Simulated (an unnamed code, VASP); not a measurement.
## Cross-check of Cu (Cu wire along [100], 4 atoms a period) between VASP and the unnamed code

One calculation is typed for both programs; each brings its own data sets. How far apart do they land? Of the first pair: The structure shown is the start of the unnamed-code relaxation below; VASP solves that cell, so the two are compared at the walk's first step.

Program: the unnamed code. Level of theory: plane waves, with VASP 6.6.1 beside it; PBE. Results are calculated unless marked as measured.

## (1) Starting point

The cell holds 4 atoms: 4 Cu. Cell: a = 8.615 Å, b = 8.615 Å, c = 3.630 Å, α = 90.0°, β = 90.0°, γ = 90.0°. Vacuum lies along a and b. The structure's axis is c.

Structure file:

```cif
data_structure
_symmetry_space_group_name_H-M 'P 1'
_symmetry_Int_Tables_number 1
_cell_length_a 8.6150
_cell_length_b 8.6150
_cell_length_c 3.6300
_cell_angle_alpha 90.000
_cell_angle_beta 90.000
_cell_angle_gamma 90.000
_cell_volume 269.41
loop_
_atom_site_label
_atom_site_type_symbol
_atom_site_fract_x
_atom_site_fract_y
_atom_site_fract_z
_atom_site_occupancy
Cu1 Cu 0.39466 0.39466 0.00000 1
Cu2 Cu 0.60534 0.60534 0.00000 1
Cu3 Cu 0.39466 0.60534 0.50000 1
Cu4 Cu 0.60534 0.39466 0.50000 1
```

## (2) the unnamed code: relaxation, PBE

The unnamed code runs on its default PAW (the set named soft_2) files.

The two programs are compared at the cell with which this relaxation starts, whose forces are those of its first step.

Input file input.yaml:

```yaml
crystal:
  lattice:
    - [8.615, 0.0, 0.0]
    - [0.0, 8.615, 0.0]
    - [0.0, 0.0, 3.63]
  atoms:
    - { symbol: Cu, position: [0.394660476, 0.394660476, 0.0] }
    - { symbol: Cu, position: [0.605339524, 0.605339524, 0.0] }
    - { symbol: Cu, position: [0.394660476, 0.605339524, 0.5] }
    - { symbol: Cu, position: [0.605339524, 0.394660476, 0.5] }
kpoints:
  mp_grid: { grid: [1, 1, 23] }
scf:
  occupations: { method: fermi_dirac, width: 0.05 }
hamiltonian:
  xc: pbe
relax:
  cell: { fix: [a, b, alpha, beta, gamma] }
  max_steps: 60
```

Started as:

```
$ dft run input.yaml --threads 4 --pin off --max-ram 16384MiB --backend cpu --events-out ev --progress --plain --runs-dir out
```

Numbers of over 12 decimals in the logs are rounded to 6 here.

What it wrote:

```text
Engine: dft, aarch64-unknown-linux-gnu
Pseudopotentials: kind: paw
Pseudopotential: Cu, paw, valence charge 19, recommended cutoff 420 eV (normal), Cu.paw
Functional definition: PBE
  parameter kappa = 0.804
  parameter beta = 0.066725
  exchange = pbe_x(kappa = kappa, mu = beta*pi^2/3)
  correlation = pbe_c(beta = beta)
Crystal: 4 atoms, lattice volume = 269.412 Å³
Basis set: ecut = 420 eV, 5253 PW (Γ), exchange–correlation on 120×120×50 points (8 copies of the dense FFT grid, shifted against one another)
Bands: 46, of which v1, the nominal top of the filled ones, is band 38 counted from 1 (37 counted from 0)
Symmetry: 16 space group operations
Space group: P42/mcm (ITA 132), of the structure as read, at distance tolerance 6.5e-5 Å
k-points: 12 of 23
Non-local potential: Cu, projectors of the file, l = 0: 3, l = 1: 2, l = 2: 3, l = 3: 1
PAW form: soft (Blöchl's): semilocal exchange-correlation on the pseudo side does not see the compensation charge
PAW one-centre angular grid: Cu, 590 points (default); XC on 64 Gauss nodes
Initial density: superposition of atomic densities (neutral atoms: chi_scale 0, normalization atom), corrected by the library's trained network
Initial wavefunctions: pseudopotential atomic-orbital guess
Functional: x = pbe(κ = 0.804, μ = 0.219515), c = pbe(β = 0.066725)
SCF iter   1: F=—  HF=-26495.228154 eV  |F-HF|=—  |Δ(HF+E_count)|=         —  Δρ=5.74e-3  dr2=1.04e-1  ethr=1.77e-3  ⟨swp⟩=6.8  Hψ=2288  notcnv=0  defer=4
preconditioner: auto → LDOS  [metal: Δε(μ)=0.058 eV  Ē_g=5.215 eV  σ=0.050 eV  W_gap=0.27  n_scr=46 (ndim 8)  ℏωp=15.0 eV  f_vac=0.666  D(μ)=2.87/eV (n_scr^D=8)  β→1.0]
SCF iter   2: F=—  HF=-26495.246281 eV  |F-HF|=—  |Δ(HF+E_count)|=   1.81e-2  Δρ=9.98e-3  dr2=1.70e-1  ethr=1.36e-4  ⟨swp⟩=3.8  Hψ=1204  notcnv=0  defer=24
SCF iter   3: F=—  HF=-26495.223588 eV  |F-HF|=—  |Δ(HF+E_count)|=   2.27e-2  Δρ=5.34e-3  dr2=4.56e-2  ethr=1.36e-4  ⟨swp⟩=2.2  Hψ=989  notcnv=0  defer=24
SCF iter   4: F=—  HF=-26495.212930 eV  |F-HF|=—  |Δ(HF+E_count)|=   1.07e-2  Δρ=1.34e-3  dr2=3.55e-3  ethr=6.00e-5  ⟨swp⟩=2.1  Hψ=964  notcnv=0  defer=23
SCF iter   5: F=—  HF=-26495.212292 eV  |F-HF|=—  |Δ(HF+E_count)|=   6.37e-4  Δρ=1.19e-4  dr2=6.62e-5  ethr=4.67e-6  ⟨swp⟩=2.0  Hψ=809  notcnv=0  defer=23
SCF iter   6: F=—  HF=-26495.212181 eV  |F-HF|=—  |Δ(HF+E_count)|=   1.12e-4  Δρ=2.52e-5  dr2=1.93e-6  ethr=8.70e-8  ⟨swp⟩=2.0  Hψ=812  notcnv=0  defer=23
SCF iter   7: F=—  HF=-26495.212181 eV  |F-HF|=—  |Δ(HF+E_count)|=   4.47e-9  Δρ=6.27e-6  dr2=1.12e-7  ethr=2.53e-9  ⟨swp⟩=2.0  Hψ=761  notcnv=0  defer=23
SCF iter   8: F=-26495.212181 eV  HF=-26495.212181 eV  |F-HF|=6.18e-10  |Δ(HF+E_count)|=   3.11e-8  Δρ=7.94e-7  dr2=1.45e-9  ethr=1.32e-10  ⟨swp⟩=4.0  Hψ=1750  notcnv=0
SCF 1 converged in 8 iterations: F = -26495.212181 eV  dr2 = 1.45e-9
  greatest PAW one-centre occupation: 1.000 electrons in one spin orbital (limit 2), on the Cu atom at site 3 (counted from 0), in its partial waves of l = 0
relax step   1: F+E_penalty+E_count = -26495.21218084 eV  Δ(F+E_penalty+E_count) = +0.000e0 eV  max|allowed force component| = 6.377e-1 eV/Å  Δτ_max = 0.0000 Å  P = -2.100 GPa  Ω = 269.412 Å³  fix = [a, b, alpha, beta, gamma]  reactions: a -1.225, b -1.225 GPa  (8 SCF iters, dr2 threshold 1.00e-7 eV, accepted)
[...]
relax step   8: F+E_penalty+E_count = -26496.83093742 eV  Δ(F+E_penalty+E_count) = +6.943e-3 eV  max|allowed force component| = 1.127e-1 eV/Å  Δτ_max = 0.0229 Å  P = +1.438 GPa  Ω = 177.281 Å³  energy of the carried Pulay correction = +1.456e-2 eV  fix = [a, b, alpha, beta, gamma]  (7 SCF iters, dr2 threshold 4.00e-7 eV, rejected (line search))
[...]
relax step   9: F+E_penalty+E_count = -26496.88094904 eV  Δ(F+E_penalty+E_count) = -4.307e-2 eV  max|allowed force component| = 1.697e-3 eV/Å  Δτ_max = 0.0144 Å  P = +0.136 GPa  Ω = 184.063 Å³  energy of the carried Pulay correction = +1.329e-2 eV  fix = [a, b, alpha, beta, gamma]  reactions: a +0.279, b +0.279 GPa  (9 SCF iters, accepted)
[...]
relax step  10: F+E_penalty+E_count = -26496.88125641 eV  Δ(F+E_penalty+E_count) = -3.074e-4 eV  max|allowed force component| = 4.772e-4 eV/Å  Δτ_max = 0.0016 Å  P = +0.181 GPa  Ω = 183.625 Å³  energy of the carried Pulay correction = +1.337e-2 eV  fix = [a, b, alpha, beta, gamma]  reactions: a +0.276, b +0.276 GPa  (6 SCF iters, dr2 threshold 5.60e-8 eV, accepted)
[...]
relax step  11: F+E_penalty+E_count = -26496.87213883 eV  Δ(F+E_penalty+E_count) = +9.118e-3 eV  max|allowed force component| = 2.036e-3 eV/Å  Δτ_max = 0.0000 Å  P = +0.178 GPa  Ω = 183.625 Å³  fix = [a, b, alpha, beta, gamma]  reactions: a +0.277, b +0.277 GPa  stress off target by 1.96e-2 GPa on what of the cell is left free  SCF on the basis re-selected at this cell (its energy is not comparable with the rows above)  (8 SCF iters)
basis re-selected at this cell: Δ(F+E_penalty+E_count) = +9.118e-3 eV, ΔP = -0.003 GPa vs the last step (what re-selecting the basis moved, of the pressure what is left beyond the Pulay correction that the steps carried, after the strain that the cell walked since its last selection, with what the two solves' SCF thresholds leave and, on support functions, any second-order correction that the steps lacked; it is no measure of the basis error at this ecutwfc). The dense FFT grid was sized anew with the basis: this SCF ran on 60×60×18 points, the steps before it on 60×60×25, so part of this shift can come from that change (see relax.cell in the input reference). [rest of the remark cut]
SCF converged after 8 iterations
Free energy (F): -26496.872139 eV
Harris-Foulkes:  -26496.872139 eV  (|F-HF|=2.55e-11)
Internal energy: -26496.860625 eV  (E = F + TS)
E sigma→0 (E₀):  -26496.866382 eV
Entropy (-TS):   -0.011514 eV (-2.879 meV/atom)
Fermi energy:    1.108109 eV
--- Per-component energies (eV) ---
  E_band       = -2577.170210
  E_kinetic    = 1199.707926
  E_local      = -43659.669120  (includes V_loc(G=0)·N_el)
  E_nonlocal   = 1578.122109
  E_hartree    = 20298.522774
  E_xc         = -351.344921
  E_vxc        = -452.651400  (∫ρ·V_xc dr)
  E_paw        = -6668.959649  (= ΣΔE_a)
  E_vpaw       = -1839.726532  (= ΣTr[D̂ρ^β])
  E_aug_tail   = 0.001268  (compensation charges beyond the density's cutoff)
  E_ewald      = 1106.758989
  E_smearing   = -0.011514  (= −TS)
  E_closure    = -0.000000  (closes the sum)
  Σ components = -26496.872139   (vs F -26496.872139, Δ=0.00e0)
--- Forces (eV/Å), atoms counted from 1 ---
  atom   1  Cu    -0.00203558    -0.00203558     0.00000000
  atom   2  Cu     0.00203558     0.00203558     0.00000000
  atom   3  Cu    -0.00203558     0.00203558     0.00000000
  atom   4  Cu     0.00203558    -0.00203558     0.00000000
  max |Σ_I F_I| component: 8.67e-19 eV/Å
--- Stress (GPa, compression-positive) ---
        0.277491       0.000000       0.000000
        0.000000       0.277491       0.000000
        0.000000       0.000000      -0.019598
  P = ⅓ Tr σ = 0.1785 GPa (1.785 kbar)
--- Relaxed structure (10 steps of the walk, 9 accepted, 1 SCFs on fresh bases) ---
  F+E_penalty+E_count = -26496.87213883 eV   max|allowed force component| = 2.036e-3 eV/Å   (the final SCF, on the basis selected at the relaxed cell)
  cell:  # Å, volume = 183.6253 Å³
    - [8.615, 0.0, 0.0]
    - [0.0, 8.615, 0.0]
    - [0.0, 0.0, 2.474127]
  atoms:
    - { symbol: Cu, position: [0.377892, 0.377892, 0.0] }
    - { symbol: Cu, position: [0.622108, 0.622108, 0.0] }
    - { symbol: Cu, position: [0.377892, 0.622108, 0.5] }
    - { symbol: Cu, position: [0.622108, 0.377892, 0.5] }
```

Elapsed: 53 s, on 4 threads of Arm Neoverse N1, shared host; peak memory 0.63 GiB.

## (3) VASP: single point, PBE, start cell, pair 1

The same cell, functional, mesh and smearing now go to VASP, with its own data sets.

Lines of VASP's logs that name or quote its potential files are left out.

Input file INCAR:

```
SYSTEM = Cu
PREC = Accurate
ENCUT = 520
EDIFF = 1E-06
NELM = 120
ISMEAR = -1
SIGMA = 0.05
LREAL = .FALSE.
ALGO = Normal
GGA = PE
NBANDS = 28
LASPH = .TRUE.
LORBIT = 11
LWAVE = .FALSE.
LCHARG = .FALSE.
ISIF = 2
GGA_COMPAT = .FALSE.
```

Input file POSCAR:

```
Cu
1.0
    8.6150000000      0.0000000000      0.0000000000
    0.0000000000      8.6150000000      0.0000000000
    0.0000000000      0.0000000000      3.6300000000
Cu
4
Direct
    0.3946604759      0.3946604759      0.0000000000
    0.6053395241      0.6053395241      0.0000000000
    0.3946604759      0.6053395241      0.5000000000
    0.6053395241      0.3946604759      0.5000000000
```

Input file KPOINTS:

```
Automatic mesh
0
Gamma
1 1 23
0 0 0
```

Potentials, in the order of the species: Cu (PBE family, release 64).

Started as:

```
$ mpirun -np 1 vasp_std
```

What it wrote:

```text
[banner, memory and clock lines left out]
running    1 mpi-ranks, on    1 nodes
 distrk:  each k-point on    1 cores,    1 groups
 distr:  one band on    1 cores,    1 groups

 POSCAR found type information on POSCAR Cu
 POSCAR found :  1 types and       4 ions
 LDA part: xc-table for (Slater+PW92), standard interpolation
 POSCAR, INCAR and KPOINTS ok, starting setup
 FFT: planning ... GRIDC
 FFT: planning ... GRID_SOFT
 FFT: planning ... GRID
 WAVECAR not read
 entering main loop
       N       E                     dE             d eps       ncg     rms          rms(c)
DAV:   1     0.317034279110E+03    0.31703E+03   -0.16492E+04   672   0.145E+03
DAV:   2     0.400312342155E+01   -0.31303E+03   -0.29836E+03   672   0.325E+02
DAV:   3    -0.106224355753E+02   -0.14626E+02   -0.13957E+02   760   0.111E+02
DAV:   4    -0.112075676418E+02   -0.58513E+00   -0.57968E+00   760   0.236E+01
DAV:   5    -0.112304814116E+02   -0.22914E-01   -0.22884E-01   860   0.323E+00    0.948E+00
DAV:   6    -0.104216540780E+02    0.80883E+00   -0.20830E+01   804   0.787E+01    0.583E+00
DAV:   7    -0.957250595935E+01    0.84915E+00   -0.44329E+00   828   0.349E+01    0.804E-01
DAV:   8    -0.954420218488E+01    0.28304E-01   -0.29268E-01   904   0.399E+00    0.822E-01
DAV:   9    -0.954129430559E+01    0.29079E-02   -0.16702E-01   820   0.654E+00    0.556E-01
DAV:  10    -0.953412198356E+01    0.71723E-02   -0.16648E-02   848   0.196E+00    0.256E-01
DAV:  11    -0.953329924284E+01    0.82274E-03   -0.36603E-03   920   0.796E-01    0.702E-02
DAV:  12    -0.953381301021E+01   -0.51377E-03   -0.19042E-03   868   0.523E-01    0.713E-02
DAV:  13    -0.953387215275E+01   -0.59143E-04   -0.33639E-04   768   0.287E-01    0.138E-02
DAV:  14    -0.953389210640E+01   -0.19954E-04   -0.68531E-05   928   0.100E-01    0.118E-02
DAV:  15    -0.953389645138E+01   -0.43450E-05   -0.76851E-06   776   0.413E-02    0.435E-03
DAV:  16    -0.953389558296E+01    0.86842E-06   -0.12217E-06   500   0.160E-02
   1 F= -.95338956E+01 E0= -.95237901E+01  d E =-.202110E-01
```

(Part 1 of 2 ends here.)

[Lines on the potential files, build, host, timing and source positions are cut from VASP's logs without a mark.]

[Logs are printed without paths, hosts, clocks, repeated set-up lines and the standing remarks that a program may print on its own settings, such as how far it seeks lower states.]

[Hosts, paths, dates, database ids (printed as entryN), source tags and the programs' standing remarks are cut or masked in the printed files.]

[VASP runs that did not converge can be left out without a line of their own.]
